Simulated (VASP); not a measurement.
# CdF2: accuracy against cost in the k-mesh and PAW data sets, part 2 of 3

How sensitive are energy, pressure and forces of CdF2 to the k-mesh and PAW data sets? The atoms are off their equilibrium sites, so that forces can be compared too. The series runs use r2SCAN. Left out of this account: 1 further run (self-consistent run: it ended just at its time limit, and its output was not read). The atoms of the start are displaced at random from the sites of a Fm-3m cell.

VASP 6.6.1, plane waves and PAW; the level of theory is named at each step.

Still holding for the runs below: Spin-orbit coupling is off here; it would split degenerate levels.

So far. Step 6 (K-mesh: 6 6 6): Against the run before the energy moves by -0.02 meV an atom while the pressure stays within 0.01 GPa, after 16 cycles in 89 s.

### 7. K-mesh: 9 9 9

Level of this step: r2SCAN; plane waves and PAW (Cd, F) (VASP).

File INCAR:

```
SYSTEM = CdF2
PREC = Accurate
ENCUT = 520
EDIFF = 1E-06
NELM = 100
ISMEAR = -1
SIGMA = 0.05
LREAL = .FALSE.
ALGO = Normal
METAGGA = R2SCAN
LASPH = .TRUE.
NBANDS = 19
LORBIT = 11
LWAVE = .FALSE.
LCHARG = .FALSE.
KPAR = 4
ISIF = 2
```

File POSCAR:

```
CdF2
1.0
    0.0000000000      2.6940000000      2.6940000000
    2.6940000000      0.0000000000      2.6940000000
    2.6940000000      2.6940000000      0.0000000000
Cd F
1 2
Direct
    0.0015780000     -0.0004940000      0.0101050000
    0.2652150000      0.2526630000      0.2491490000
    0.7746410000      0.7377590000      0.7370220000
```

File KPOINTS:

```
Automatic mesh
0
Gamma
9 9 9
0 0 0
```

The projector-augmented-wave data sets are Cd and F (PBE family, release 64).

On the command line:

```console
$ mpirun -np 4 vasp_std
```

What it wrote:

```text
[... set-up lines as in an earlier step ...]
 entering main loop
       N       E                     dE             d eps       ncg     rms          rms(c)
DAV:   1     0.171838988644E+03    0.17184E+03   -0.15926E+04 14494   0.141E+03
DAV:   2    -0.342884006985E+02   -0.20613E+03   -0.19887E+03 14973   0.362E+02
DAV:   3    -0.430824074634E+02   -0.87940E+01   -0.87686E+01 15484   0.828E+01
DAV:   4    -0.431193531078E+02   -0.36946E-01   -0.36943E-01 14885   0.550E+00
[...]
DAV:  14    -0.336948599255E+02    0.40018E-05   -0.44334E-05 14419   0.629E-02    0.152E-02
DAV:  15    -0.336948589077E+02    0.10178E-05   -0.15647E-06 10249   0.115E-02    0.677E-03
DAV:  16    -0.336948586144E+02    0.29326E-06   -0.91256E-07  7506   0.892E-03
   1 F= -.33694859E+02 E0= -.33694859E+02  d E =-.264934E-10
```

It took 3.8 min on 4 MPI ranks of Intel Xeon Platinum 8259CL at 2.50GHz (Skylake/Cascade Lake), shared host; peak memory 1.4 GiB.

From OUTCAR (step 7):

```text
  Total        0.3583022      0.3492494      0.3334058     -0.0395175     -0.1895795     -0.0821053
  in kB       14.6803790     14.3094681     13.6603234     -1.6191124     -7.7674623     -3.3640224
  external PRESSURE =      14.2167235 kB  Pullay stress =       0.0000000 kB

 POSITION                                       TOTAL-FORCE (eV/Angst)
 -----------------------------------------------------------------------------------
      2.71989      0.03147      2.69692        -0.348027     -0.006305      0.233442
      1.35188      1.38570      1.39516        -0.085852     -0.052906     -0.167905
      3.97306      4.07242      4.07441         0.433879      0.059210     -0.065537
 -----------------------------------------------------------------------------------
    total drift:                               -0.000008     -0.000020      0.001040

  FREE ENERGIE OF THE ION-ELECTRON SYSTEM (eV)
  ---------------------------------------------------
  free  energy   TOTEN  =       -33.6948586144 eV

  energy  without entropy=      -33.6948586144  energy(sigma->0) =      -33.69485861

[... 1 part as in an earlier step ...]

[... 2 further parts left out ...]
[key lines of the parts left out:]
E-fermi :  -0.7463
```

Against the run before the energy moves by +0.05 meV an atom while the pressure stays within 0.01 GPa, after 16 cycles in 3.8 min.

### 8. K-mesh: 11 11 11

INCAR is that of step 7.

POSCAR is that of step 7.

File KPOINTS:

```
Automatic mesh
0
Gamma
11 11 11
0 0 0
```

On the command line:

```console
$ mpirun -np 4 vasp_std
```

What it wrote:

```text
[... set-up lines as in an earlier step ...]
 entering main loop
       N       E                     dE             d eps       ncg     rms          rms(c)
DAV:   1     0.171678515566E+03    0.17168E+03   -0.15919E+04 26372   0.142E+03
DAV:   2    -0.342383570593E+02   -0.20592E+03   -0.19852E+03 27382   0.362E+02
DAV:   3    -0.430812371355E+02   -0.88429E+01   -0.88162E+01 28246   0.829E+01
DAV:   4    -0.431193588751E+02   -0.38122E-01   -0.38119E-01 27160   0.554E+00
[...]
DAV:  14    -0.336948664811E+02    0.41221E-05   -0.45308E-05 26307   0.636E-02    0.153E-02
DAV:  15    -0.336948654580E+02    0.10231E-05   -0.15693E-06 19080   0.115E-02    0.683E-03
DAV:  16    -0.336948651560E+02    0.30198E-06   -0.92957E-07 13820   0.897E-03
   1 F= -.33694865E+02 E0= -.33694865E+02  d E =-.176729E-10
```

It took 7.3 min on 4 MPI ranks; peak memory 2.1 GiB.

Parts of OUTCAR (step 8):

```text
  Total        0.3581580      0.3491085      0.3332648     -0.0395179     -0.1895815     -0.0821074
  in kB       14.6744726     14.3036965     13.6545457     -1.6191300     -7.7675436     -3.3641100
  external PRESSURE =      14.2109049 kB  Pullay stress =       0.0000000 kB

 POSITION                                       TOTAL-FORCE (eV/Angst)
 -----------------------------------------------------------------------------------
      2.71989      0.03147      2.69692        -0.348026     -0.006305      0.233442
      1.35188      1.38570      1.39516        -0.085858     -0.052906     -0.167906
      3.97306      4.07242      4.07441         0.433884      0.059211     -0.065536
 -----------------------------------------------------------------------------------
    total drift:                               -0.000008     -0.000018      0.001040

  FREE ENERGIE OF THE ION-ELECTRON SYSTEM (eV)
  ---------------------------------------------------
  free  energy   TOTEN  =       -33.6948651560 eV

  energy  without entropy=      -33.6948651560  energy(sigma->0) =      -33.69486516

[... 1 part as in an earlier step ...]

[... 2 further parts left out ...]
[key lines of the parts left out:]
E-fermi :  -0.7253
```

Against the run before the energy stays within 0.01 meV an atom and the pressure within 0.01 GPa, after 16 cycles in 7.3 min.

### 9. The k-mesh series as a table

This step: convergence of r2SCAN results with the mesh; plane waves and PAW (VASP 6.6.1).

No new run; the numbers come from the runs before.

Differences are taken from the run with 11 11 11. Results of the series, by row:

| setting | status | energy less the reference (meV/atom) | pressure (GPa) | largest force difference (meV/Å) | gap (eV) | SCF cycles | wall time (s) |
| --- | --- | --- | --- | --- | --- | --- | --- |
| 2 2 2 | converged | 31.85 | 1.835 | 6.149 | 3.751 | 15 | 13.8 |
| 3 3 3 | converged | 1.948 | 1.382 | 0.773 | 3.89 | 15 | 16.6 |
| 4 4 4 | converged | 0.1947 | 1.349 | 0.09 | 3.749 | 15 | 34 |
| 5 5 5 | converged | -0.03633 | 1.427 | 0.003 | 3.806 | 16 | 52 |
| 6 6 6 | converged | -0.05142 | 1.423 | 0.002 | 3.769 | 16 | 89 |
| 9 9 9 | converged | 0.002183 | 1.422 | 0.006 | 3.762 | 16 | 225 |
| 11 11 11 | converged | 0 | 1.421 | 0 | 3.757 | 16 | 440.1 |
| 13 13 13 | timeout | - | - | - | - | - | 812.1 |

### 10. PAW data sets: minimal 64: Cd F

This step: r2SCAN; plane waves and PAW (Cd, F) (VASP 6.6.1).

Data sets differ in which electrons are valence and how hard the partial waves are.

INCAR is that of step 8.

POSCAR is that of step 8.

File KPOINTS:

```
Automatic mesh
0
Gamma
7 7 7
0 0 0
```

On the command line:

```console
$ mpirun -np 4 vasp_std
```

What it wrote:

```text
[... set-up lines as in an earlier step ...]
 entering main loop
       N       E                     dE             d eps       ncg     rms          rms(c)
DAV:   1     0.169300875439E+03    0.16930E+03   -0.15944E+04  6864   0.141E+03
DAV:   2    -0.342582866657E+02   -0.20356E+03   -0.19625E+03  7036   0.361E+02
DAV:   3    -0.430807464983E+02   -0.88225E+01   -0.87942E+01  7264   0.824E+01
DAV:   4    -0.431194044616E+02   -0.38658E-01   -0.38655E-01  7015   0.556E+00
DAV:   5    -0.431195300822E+02   -0.12562E-03   -0.12562E-03  7191   0.301E-01    0.875E+00
DAV:   6    -0.336489719565E+02    0.94706E+01   -0.41703E+00  6716   0.449E+01    0.948E+00
DAV:   7    -0.336704461076E+02   -0.21474E-01   -0.15091E+00  6878   0.111E+01    0.509E+00
DAV:   8    -0.337015719889E+02   -0.31126E-01   -0.18830E-01  6950   0.617E+00    0.176E+00
DAV:   9    -0.336938173303E+02    0.77547E-02   -0.69020E-02  6719   0.272E+00    0.244E-01
DAV:  10    -0.336950372586E+02   -0.12199E-02   -0.82767E-03  6884   0.878E-01    0.295E-01
DAV:  11    -0.336949749289E+02    0.62330E-04   -0.25980E-03  6737   0.486E-01    0.137E-01
DAV:  12    -0.336949154808E+02    0.59448E-04   -0.14881E-04  6872   0.222E-01    0.349E-02
DAV:  13    -0.336949044054E+02    0.11075E-04   -0.22317E-05  7055   0.525E-02    0.193E-02
DAV:  14    -0.336949001580E+02    0.42474E-05   -0.45872E-05  6830   0.641E-02    0.153E-02
DAV:  15    -0.336948991398E+02    0.10182E-05   -0.15784E-06  5047   0.116E-02    0.675E-03
DAV:  16    -0.336948988450E+02    0.29482E-06   -0.90210E-07  3748   0.883E-03
   1 F= -.33694899E+02 E0= -.33694899E+02  d E =-.127283E-10
```

Wall time 2.3 min (4 MPI ranks); peak memory 0.96 GiB.

From OUTCAR (step 10):

```text
   k-points           NKPTS =    172   k-points in BZ     NKDIM =    172   number of bands    NBANDS=     19

   NELECT =      26.0000    total number of electrons

 E-fermi :  -0.7084

 k-point     1 :       0.0000    0.0000    0.0000
  band No.  band energies     occupation
    ...
      9      -2.8379      2.00000
     10      -2.8170      2.00000
     11      -2.4280      2.00000
     12      -2.3711      2.00000
     13      -2.3109      2.00000
     14       1.8831      0.00000
     15      11.6935      0.00000
     16      11.7561      0.00000
     17      11.8304      0.00000
     18      16.0448      0.00000
    ...

  Total        0.3578708      0.3488205      0.3329760     -0.0395149     -0.1895702     -0.0821056
  in kB       14.6627063     14.2918948     13.6427138     -1.6190064     -7.7670824     -3.3640368
  external PRESSURE =      14.1991050 kB  Pullay stress =       0.0000000 kB

 POSITION                                       TOTAL-FORCE (eV/Angst)
 -----------------------------------------------------------------------------------
      2.71989      0.03147      2.69692        -0.348027     -0.006305      0.233442
      1.35188      1.38570      1.39516        -0.085859     -0.052906     -0.167907
      3.97306      4.07242      4.07441         0.433886      0.059211     -0.065535
 -----------------------------------------------------------------------------------
    total drift:                               -0.000005     -0.000022      0.001037

  FREE ENERGIE OF THE ION-ELECTRON SYSTEM (eV)
  ---------------------------------------------------
  free  energy   TOTEN  =       -33.6948988450 eV

  energy  without entropy=      -33.6948988450  energy(sigma->0) =      -33.69489884

[... 6 parts as in an earlier step ...]

[... 10 further parts left out ...]
```

Numbers from this step:

* irreducible k-points: 172
* Fermi energy: -0.7084 eV
* pressure: 1.420 GPa
* valence top at k: 0.2857, -0.2857, -0.4286
* gap on the k-mesh: 3.782 eV

The series starts at -11.2316 eV an atom and 1.42 GPa, after 16 cycles in 2.3 min.

### 11. PAW data sets: recommended 54: Cd F

INCAR is that of step 10.

POSCAR is that of step 10.

KPOINTS is that of step 10.

PAW data sets: Cd and F (PBE family, release 54).

On the command line:

```console
$ mpirun -np 4 vasp_std
```

What it wrote:

```text
[... set-up lines as in an earlier step ...]
 entering main loop
       N       E                     dE             d eps       ncg     rms          rms(c)
[... 16 cycles as in an earlier step ...]
   1 F= -.33694899E+02 E0= -.33694899E+02  d E =-.127283E-10
```

The job ended after 2.4 min (4 MPI ranks; peak memory 0.95 GiB).

OUTCAR, selected parts (step 11):

```text
[... 6 parts as in an earlier step ...]

[... 1 further part left out ...]
[key lines of the parts left out:]
E-fermi :  -0.7084
```

With 26 valence electrons the pressure is 1.42 GPa, +0.00 GPa from the first of the series, after 16 cycles in 2.4 min.

### 12. PAW data sets: GW 64: Cd sv GW F GW

This step: r2SCAN; plane waves and PAW (Cd_sv_GW, F_GW) (VASP 6.6.1).

Edit INCAR of step 11 so:

```diff
@@ -2,3 +2,3 @@
 PREC = Accurate
-ENCUT = 520
+ENCUT = 640
 EDIFF = 1E-06
@@ -11,3 +11,3 @@
 LASPH = .TRUE.
-NBANDS = 19
+NBANDS = 23
 LORBIT = 11
```

POSCAR is that of step 11.

KPOINTS is that of step 11.

PAW data sets: Cd_sv_GW and F_GW (PBE family, release 64).

On the command line:

```console
$ mpirun -np 4 vasp_std
```

What it wrote:

```text
[... set-up lines as in an earlier step ...]
 entering main loop
       N       E                     dE             d eps       ncg     rms          rms(c)
DAV:   1     0.664978212466E+03    0.66498E+03   -0.22323E+04  8079   0.234E+03
DAV:   2     0.300570062350E+02   -0.63492E+03   -0.58052E+03  7971   0.748E+02
DAV:   3    -0.452761700801E+02   -0.75333E+02   -0.73716E+02 12138   0.276E+02
DAV:   4    -0.476695209705E+02   -0.23934E+01   -0.23915E+01  8998   0.539E+01
[...]
DAV:  13    -0.338205211514E+02    0.33536E-05   -0.91952E-05 12001   0.162E-01    0.119E-02
DAV:  14    -0.338205197181E+02    0.14333E-05   -0.23487E-06  8055   0.223E-02    0.462E-03
DAV:  15    -0.338205197904E+02   -0.72284E-07   -0.63137E-07  5664   0.224E-02
   1 F= -.33820520E+02 E0= -.33820520E+02  d E =-.162559E-10
```

The job ended after 2.2 min (4 MPI ranks; peak memory 1.4 GiB).

OUTCAR, selected parts (step 12):

```text
  Total        0.0431934      0.0270705      0.0139534     -0.0327276     -0.1527587     -0.0734687
  in kB        1.7697228      1.1091350      0.5717007     -1.3409174     -6.2588402     -3.0101647
  external PRESSURE =       1.1501862 kB  Pullay stress =       0.0000000 kB

 POSITION                                       TOTAL-FORCE (eV/Angst)
 -----------------------------------------------------------------------------------
      2.71989      0.03147      2.69692        -0.309613     -0.005131      0.207053
      1.35188      1.38570      1.39516        -0.095618     -0.049175     -0.152318
      3.97306      4.07242      4.07441         0.405232      0.054306     -0.054734
 -----------------------------------------------------------------------------------
    total drift:                                0.002889      0.004835     -0.001054

  FREE ENERGIE OF THE ION-ELECTRON SYSTEM (eV)
  ---------------------------------------------------
  free  energy   TOTEN  =       -33.8205197904 eV

  energy  without entropy=      -33.8205197904  energy(sigma->0) =      -33.82051979

[... 3 further parts left out ...]
[key lines of the parts left out:]
E-fermi :   1.6585
```

With 34 valence electrons the pressure is 0.12 GPa, -1.30 GPa from the first of the series, after 15 cycles in 2.2 min.

### 13. PAW data sets: hard 64: Cd F h

This step: r2SCAN; plane waves and PAW (Cd, F_h) (VASP 6.6.1).

Edit INCAR of step 12 so:

```diff
@@ -2,3 +2,3 @@
 PREC = Accurate
-ENCUT = 640
+ENCUT = 1010
 EDIFF = 1E-06
@@ -11,3 +11,3 @@
 LASPH = .TRUE.
-NBANDS = 23
+NBANDS = 19
 LORBIT = 11
```

POSCAR is that of step 12.

KPOINTS is that of step 12.

PAW data sets: Cd and F_h (PBE family, release 64).

On the command line:

```console
$ mpirun -np 4 vasp_std
```

What it wrote:

```text
[... set-up lines as in an earlier step ...]
 entering main loop
       N       E                     dE             d eps       ncg     rms          rms(c)
DAV:   1     0.309814765524E+03    0.30981E+03   -0.22228E+04  6552   0.237E+03
DAV:   2    -0.131278763838E+02   -0.32294E+03   -0.30606E+03  8136   0.496E+02
DAV:   3    -0.455176275607E+02   -0.32390E+02   -0.32083E+02  7401   0.162E+02
DAV:   4    -0.459419352125E+02   -0.42431E+00   -0.42383E+00  7045   0.208E+01
[...]
DAV:  14    -0.337162471376E+02    0.39931E-06   -0.38143E-05  7022   0.569E-02    0.186E-02
DAV:  15    -0.337162454278E+02    0.17097E-05   -0.39282E-06  6344   0.211E-02    0.811E-03
DAV:  16    -0.337162452328E+02    0.19502E-06   -0.56534E-07  3565   0.954E-03
   1 F= -.33716245E+02 E0= -.33716245E+02  d E =-.106382E-09
```

Elapsed: 4.4 min, on 4 MPI ranks; peak memory 1.9 GiB.

[end of part 2 of 3]

[Lines on the potential files, build, host, timing and source positions are cut from VASP's logs without a mark.]

[Logs are printed without paths, hosts, clocks, repeated set-up lines and the standing remarks that a program may print on its own settings, such as how far it seeks lower states.]

[Hosts, paths, dates, database ids (printed as entryN), source tags and the programs' standing remarks are cut or masked in the printed files.]

[A measured line is paired with the nearest computed mode of its activity, which favours agreement.]

[In band tables of VASP the shares of atoms and orbitals are scaled to a sum of 1 inside the atoms' spheres.]
